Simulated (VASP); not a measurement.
# Ba2SO (R-3m) in VASP: a series of runs

One crystal, Ba2SO, is run at these levels: PBE, r2SCAN; tasks: single point.

Everything below comes from runs of VASP 6.6.1. Logs are shortened: lines on timing, memory, paths and dates and some standing lists are left out, and cuts for length are marked.

### 1 The cell of the first run

It takes space group R-3m (No. 166, trigonal). The conventional cell has a = 4.206 Å, b = 4.206 Å, c = 21.312 Å, α = 90.00°, β = 90.00°, γ = 120.00°. Around O (site symmetry -3m) lie 6 Ba at 2.88 Å. S (site symmetry -3m) is surrounded by 6 Ba at 3.15 Å. Ba (site symmetry 3m) has 3 O at 2.88 Å and 3 S at 3.15 Å as nearest neighbours.

The cell was built by a generator and needn't be a form met in nature.

### 2 Single point, PBE (uniaxial_z strain +2.2%)

INCAR reads:

```
SYSTEM = Ba2SO
PREC = Accurate
ENCUT = 520
EDIFF = 1E-6
ISMEAR = -1
SIGMA = 0.02
LREAL = .False.
LASPH = .True.
NELM = 100
ALGO = Fast
ISIF = 2
LWAVE = .False.
LCHARG = .True.
GGA = PE
LELF = .True.
LVHAR = .True.
NBANDS = 24
```

KPOINTS reads:

```
regular mesh
0
Gamma
  8 8 8
  0 0 0
```

POSCAR reads:

```
Ba2SO
1.0
    2.1028714377      1.2140933906      7.1040113327
   -2.1028714377      1.2140933906      7.1040113327
    0.0000000000     -2.4281867812      7.1040113327
O S Ba
1 1 2
Direct
    1.0000000000      0.0000000000      0.0000000000
    0.5000000000      0.5000000000      0.5000000000
    0.2607524370      0.2607524370      0.2607524370
    0.7392475630      0.7392475630      0.7392475630
```

Potentials or basis: VASP PAW PBE potentials, release 64 (O, S, Ba_sv).

The run is started by

```bash
> cat potpaw_PBE.64/O/POTCAR potpaw_PBE.64/S/POTCAR potpaw_PBE.64/Ba_sv/POTCAR > POTCAR
> mpirun -np 1 vasp_std > vasp.out
```

OUTCAR:

```text
SYSTEM = Ba2SO
   PREC = Accurate
   ENCUT = 520
   EDIFF = 1E-6
   ISMEAR = -1
   LREAL = .False.
   LASPH = .True.
   NELM = 100
   ISIF = 2
   GGA = PE

 ion  position               nearest neighbor table
   1  0.000  0.000  0.000-   4 2.88   3 2.88   4 2.88   4 2.88   3 2.88   3 2.88
   2  0.500  0.500  0.500-   3 3.15   4 3.15   3 3.15   3 3.15   4 3.15   4 3.15
   3  0.261  0.261  0.261-   1 2.88   1 2.88   1 2.88   2 3.15   2 3.15   2 3.15   4 3.93   4 3.93
                             4 3.93   4 4.69   4 4.69   4 4.69
   4  0.739  0.739  0.739-   1 2.88   1 2.88   1 2.88   2 3.15   2 3.15   2 3.15   3 3.93   3 3.93
                             3 3.93   3 4.69   3 4.69   3 4.69

  LATTYP: Found a trigonal (rhomboedric) cell.
 ALAT       =     7.5075340865
 COS(alpha) =     0.8430863175

  Lattice vectors:

 A1 = (   2.1028714377,   1.2140933906,   7.1040113327)
 A2 = (  -2.1028714377,   1.2140933906,   7.1040113327)
 A3 = (   0.0000000000,  -2.4281867812,   7.1040113327)

Analysis of symmetry for initial positions (statically):
=====================================================================
 Subroutine PRICEL returns:
 Original cell was already a primitive cell.

 Routine SETGRP: Setting up the symmetry group for a
 trigonal (rhombohedral) supercell.

 Subroutine GETGRP returns: Found 12 space group operations
 (whereof 12 operations were pure point group operations)
 out of a pool of 12 trial point group operations.

The static configuration has the point symmetry D_3d.

Analysis of symmetry for dynamics (positions and initial velocities):
=====================================================================
 Subroutine PRICEL returns:
 Original cell was already a primitive cell.

 Routine SETGRP: Setting up the symmetry group for a
 trigonal (rhombohedral) supercell.

 Subroutine GETGRP returns: Found 12 space group operations
 (whereof 12 operations were pure point group operations)
 out of a pool of 12 trial point group operations.

The dynamic configuration has the point symmetry D_3d.

 Subroutine INISYM returns: Found 12 space group operations
 (whereof 12 operations are pure point group operations),
 and found     1 'primitive' translations

----------------------------------------------------------------------------------------

                                     Primitive cell

  volume of cell :     108.8228

  direct lattice vectors                    reciprocal lattice vectors
     2.102871438  1.214093391  7.104011333     0.237770123  0.137276644  0.046921847
    -2.102871438  1.214093391  7.104011333    -0.237770123  0.137276644  0.046921847
     0.000000000 -2.428186781  7.104011333     0.000000000 -0.274553289  0.046921847

  length of vectors
     7.507534086  7.507534086  7.507534086     0.278533962  0.278533962  0.278533962

  position of ions in fractional coordinates (direct lattice)
     0.000000000  0.000000000  0.000000000
     0.500000000  0.500000000  0.500000000
     0.260752437  0.260752437  0.260752437
     0.739247563  0.739247563  0.739247563

  ion indices of the primitive-cell ions
   primitive index   ion index
                 1           1
                 2           2
                 3           3
                 4           4

----------------------------------------------------------------------------------------

 KPOINTS: regular mesh

Automatic generation of k-mesh.
 Grid dimensions read from file:
 generate k-points for:    8    8    8

 Generating k-lattice:

  Cartesian coordinates                     Fractional coordinates (reciprocal lattice)
     0.029721265  0.017159581  0.005865231     0.125000000  0.000000000  0.000000000
    -0.029721265  0.017159581  0.005865231     0.000000000  0.125000000  0.000000000
     0.000000000 -0.034319161  0.005865231     0.000000000  0.000000000  0.125000000

  Length of vectors
     0.034816745  0.034816745  0.034816745

  Shift w.r.t. Gamma in fractional coordinates (k-lattice)
     0.000000000  0.000000000  0.000000000

 Subroutine IBZKPT returns following result:
 ===========================================

 Found     65 irreducible k-points:

 Following reciprocal coordinates:
            Coordinates               Weight
  0.000000  0.000000  0.000000      1.000000
  0.125000  0.000000 -0.000000      6.000000
  0.250000  0.000000 -0.000000      6.000000
  0.375000  0.000000  0.000000      6.000000
  0.500000  0.000000 -0.000000      3.000000
  0.125000  0.125000 -0.000000      6.000000
[... 16 lines left out ...]
  0.250000  0.125000  0.125000      6.000000
  0.375000  0.125000  0.125000      6.000000
 [... further k-points ...]
   k-points           NKPTS =     65   k-points in BZ     NKDIM =     65   number of bands    NBANDS=     24
   number of dos      NEDOS =    301   number of ions     NIONS =      4
   total plane-waves  NPLWV = 175616
   dimension x,y,z NGX =    56 NGY =   56 NGZ =   56
   dimension x,y,z NGXF=   112 NGYF=  112 NGZF=  112
   ions per type =               1   1   2
   NGX,Y,Z   is equivalent  to a cutoff of  12.40, 12.40, 12.40 a.u.
   NGXF,Y,Z  is equivalent  to a cutoff of  24.80, 24.80, 24.80 a.u.
 SYSTEM =  Ba2SO
   PREC   = accura    normal or accurate (medium, high low for compatibility)
   ISTART =      0    job   : 0-new  1-cont  2-samecut
   ICHARG =      2    charge: 1-file 2-atom 10-const
   ISPIN  =      1    spin polarized calculation?
   LNONCOLLINEAR =      F non collinear calculations
   LSORBIT =      F    spin-orbit coupling
   LASPH  =      T    aspherical Exc in radial PAW
   ENCUT  =  520.0 eV  38.22 Ry    6.18 a.u.  13.96 13.96 13.96*2*pi/ulx,y,z
   NELM   =    100;   NELMIN=  2; NELMDL= -5     # of ELM steps
   EDIFF  = 0.1E-05   stopping-criterion for ELM
   LREAL  =      F    real-space projection
   EDIFFG = 0.1E-04   stopping-criterion for IOM
   NSW    =      0    number of steps for IOM
   IBRION =     -1    ionic relax: 0-MD 1-quasi-New 2-CG
   NFREE  =      0    steps in history (QN), initial steepest desc. (CG)
   ISIF   =      2    stress and relaxation
   ISYM   =      2    0-nonsym 1-usesym 2-fastsym
   POTIM  = 0.5000    time-step for ionic-motion
   TEBEG  =    0.0;   TEEND  =   0.0 temperature during run
   PSTRESS=    0.0 pullay stress
   NELECT =      32.0000    total number of electrons
   NUPDOWN=      -1.0000    fix difference up-down
   EMIN   =  10.00;   EMAX   =-10.00  energy-range for DOS
   EFERMI =   0.00;   METHOD = LEGACY
   ISMEAR =    -1;   SIGMA  =   0.02  broadening in eV -4-tet -1-fermi 0-gaus
   EFERMI_NEDOS =   21; number of points for ismear=-14 and -15
   IALGO  =     68    algorithm
   IMIX   =      4    mixing-type and parameters
     AMIX     =   0.40;   BMIX     =  1.00
     AMIX_MAG =   1.60;   BMIX_MAG =  1.00
  volume/ion in A,a.u.               =      27.21       183.59
  Fermi-wavevector in a.u.,A,eV,Ry     =   1.088642  2.057234 16.124815  1.185140
  Thomas-Fermi vector in A             =   2.224828
   LORBIT       =      0    0 simple, 1 ext, 2 COOP (PROOUT), +10 PAW based schemes
   GGA     = PE    functional components
   LHFCALC =     F    Hartree Fock is set to
   AEXX    =    0.0000 exact exchange contribution
   IVDW    =     0    specifies the selected vdW correction
   LEPSILON=     F    determine dielectric tensor
   LRPA    =     F    only Hartree local field effects (RPA)
 non-spin polarized calculation
 RMM-DIIS sequential band-by-band and
  energy-cutoff  :      520.00
  volume of cell :      108.82
 maximum number of plane-waves:      2947
   NGX = 27   NGY = 27   NGZ = 27

 number of electron      32.0000001 magnetization

 Free energy of the ion-electron system (eV)
  ---------------------------------------------------
  ext. energy  EPLUGINS =         0.00000000
  ---------------------------------------------------
  free energy    TOTEN  =       -21.68829449 eV

  energy without entropy =      -21.68829449  energy(sigma->0) =      -21.68829449

 E-fermi :   2.1068     XC(G=0):  -8.9963

 val. band max:        1.7045121674   @ k =   0.0000   0.0000   0.0000
 cond. band min:       3.6601055257   @ k =   0.5000   0.5000  -0.0000
 fundamental gap:      1.9555933583
 Fermi energy:         2.1067524763

 k-point     1 :       0.0000    0.0000    0.0000
  band No.  band energies     occupation
      1     -24.5343      2.00000
      2     -24.4081      2.00000
      3     -13.5489      2.00000
      4     -10.3945      2.00000
      5      -9.4684      2.00000
      6      -9.4684      2.00000
[... 16 lines left out ...]
     23       7.1836      0.00000
     24       8.0825      0.00000

 k-point     2 :       0.1250    0.0000   -0.0000
  band No.  band energies     occupation
      1     -24.5197      2.00000
      2     -24.4029      2.00000
      3     -13.5548      2.00000
      4     -10.4079      2.00000
      5      -9.6127      2.00000
      6      -9.5029      2.00000
[... 16 lines left out ...]
     23       7.3318      0.00000
     24       7.7531      0.00000

 k-point     3 :       0.2500    0.0000   -0.0000
  band No.  band energies     occupation
      1     -24.4824      2.00000
      2     -24.3919      2.00000
      3     -13.5774      2.00000
      4     -10.3703      2.00000
      5      -9.8987      2.00000
      6      -9.5794      2.00000
[... 16 lines left out ...]
     23       7.6803      0.00000
     24       8.2982      0.00000
[... 514 lines left out ...]
 k-point    23 :       0.2500    0.1250    0.1250
  band No.  band energies     occupation
      1     -24.5166      2.00000
      2     -24.4061      2.00000
      3     -13.5529      2.00000
      4     -10.3810      2.00000
      5      -9.6434      2.00000
      6      -9.4977      2.00000
[... 16 lines left out ...]
     23       7.3593      0.00000
     24       7.9930      0.00000

 k-point    24 :       0.3750    0.1250    0.1250
  band No.  band energies     occupation
      1     -24.4791      2.00000
      2     -24.3953      2.00000
      3     -13.5775      2.00000
      4     -10.3474      2.00000
      5      -9.9062      2.00000
      6      -9.5773      2.00000
[... 16 lines left out ...]
     23       7.5677      0.00000
     24       8.2034      0.00000

 [... further k-points ...]

------------------------ aborting loop because EDIFF is reached ----------------------------------------

  FORCE on cell =-STRESS in cart. coord.  units (eV):
  Direction    XX          YY          ZZ          XY          YZ          ZX
  --------------------------------------------------------------------------------------
  -------------------------------------------------------------------------------------
  Total        0.4315689      0.4315689     -0.3453617      0.0000000      0.0000000      0.0000000
  in kB        6.3539095      6.3539095     -5.0846961      0.0000000      0.0000000      0.0000000
  external PRESSURE =       2.5410410 kB  Pullay stress =       0.0000000 kB

 VOLUME and BASIS-vectors are now :
 -----------------------------------------------------------------------------
  energy-cutoff  :      520.00
  volume of cell :      108.82
      direct lattice vectors                 reciprocal lattice vectors
     2.102871438  1.214093391  7.104011333     0.237770123  0.137276644  0.046921847
    -2.102871438  1.214093391  7.104011333    -0.237770123  0.137276644  0.046921847
     0.000000000 -2.428186781  7.104011333     0.000000000 -0.274553289  0.046921847

 POSITION                                       TOTAL-FORCE (eV/Angst)
 -----------------------------------------------------------------------------------
      0.00000      0.00000      0.00000         0.000000      0.000000      0.000000
      0.00000      0.00000     10.65602         0.000000      0.000000      0.000000
      0.00000      0.00000      5.55716         0.000000      0.000000     -0.134935
      0.00000      0.00000     15.75487         0.000000      0.000000      0.134935
 -----------------------------------------------------------------------------------
    total drift:                                0.000000      0.000000      0.000000

  FREE ENERGIE OF THE ION-ELECTRON SYSTEM (eV)
  ---------------------------------------------------
  free  energy   TOTEN  =       -21.6882944872 eV

  energy  without entropy=      -21.6882944872  energy(sigma->0) =      -21.68829449
```

It took 5.1 min on 1 thread of Intel Xeon 6975P-C (Granite Rapids), shared host; peak memory 0.51 GiB.

What came out:

- Free energy: -21.6883 eV
- Pressure: 0.3 GPa
- Largest force: 0.135 eV/Å
- Band gap on the k mesh: 1.96 eV, indirect (least direct gap 2.09 eV)

Forces in eV/Å, atoms in the order of the input:
```
O    0.000  0.000  0.000
S    0.000  0.000  0.000
Ba   0.000  0.000 -0.135
Ba   0.000  0.000  0.135
```

Stress tensor (GPa, compression positive):
```
 0.64  0.00  0.00
 0.00  0.64  0.00
 0.00  0.00 -0.51
```

Caveat: spin-orbit coupling is left out, which moves the levels of the heavy elements. A k mesh can miss the band edges.

### 3 Single point, r2SCAN (uniaxial_z strain +2.2%)

POSCAR is that of step 2.

INCAR.step1 reads:

```
PREC = Accurate
ENCUT = 520
ISMEAR = 0
SIGMA = 0.01
LREAL = F
LASPH = T
NELM = 100
NBANDS = 24
GGA = PE
ALGO = Normal
EDIFF = 1E-4
LWAVE = T
LCHARG = F
```

INCAR.step2 reads:

```
PREC = Accurate
ENCUT = 520
EDIFF = 1E-6
ISMEAR = 0
SIGMA = 0.01
LREAL = F
LASPH = T
NELM = 100
ALGO = Normal
ISIF = 2
LWAVE = F
LCHARG = F
METAGGA = R2SCAN
LMIXTAU = T
NBANDS = 24
ISTART = 1
```

KPOINTS reads:

```
regular mesh
0
Gamma
  8 8 8
```

Potentials or basis: VASP PAW PBE potentials, release 64 (O, S, Ba_sv).

The run is started by

```bash
> cat potpaw_PBE.64/O/POTCAR potpaw_PBE.64/S/POTCAR potpaw_PBE.64/Ba_sv/POTCAR > POTCAR
> cp INCAR.step1 INCAR
> mpirun -np 1 vasp_std > vasp.out
> cp INCAR.step2 INCAR
> mpirun -np 1 vasp_std > vasp.out
```

Wall time 16 min (1 thread of Intel Xeon 6975P-C (Granite Rapids), shared host); peak memory 0.55 GiB.

The run converged. Its results:

* Free energy: -76.6893 eV
* Pressure: -0.3 GPa
* Largest force: 0.026 eV/Å
* Band gap on the k mesh: 2.30 eV, indirect (least direct gap 2.44 eV)

Forces on the atoms (eV/Å):
```
O    0.000  0.000  0.000
S    0.000  0.000  0.000
Ba   0.000  0.000 -0.026
Ba   0.000  0.000  0.026
```

Stress tensor (GPa, compression positive):
```
 0.13  0.00  0.00
 0.00  0.13  0.00
 0.00  0.00 -1.09
```

Levels at points of the mesh, in eV from the valence-band top:
```tsv
k point	band 14	band 15	band 16	band 17	band 18	band 19
(0.00, 0.00, 0.00)	-0.31	0.00	0.00	3.68	4.54	4.54
(0.50, 0.00, 0.00)	-0.92	-0.73	-0.48	3.45	3.74	5.66
(0.50, 0.50, 0.00)	-0.42	-0.31	-0.14	2.30	5.34	6.11
(0.50, 0.50, 0.50)	-1.09	-0.30	-0.30	3.70	5.23	5.23
```

Caveat: the PAW data sets were made with another functional, which shifts forces and pressure a little; spin-orbit coupling is left out, which moves the levels of the heavy elements. A k mesh can miss the band edges.
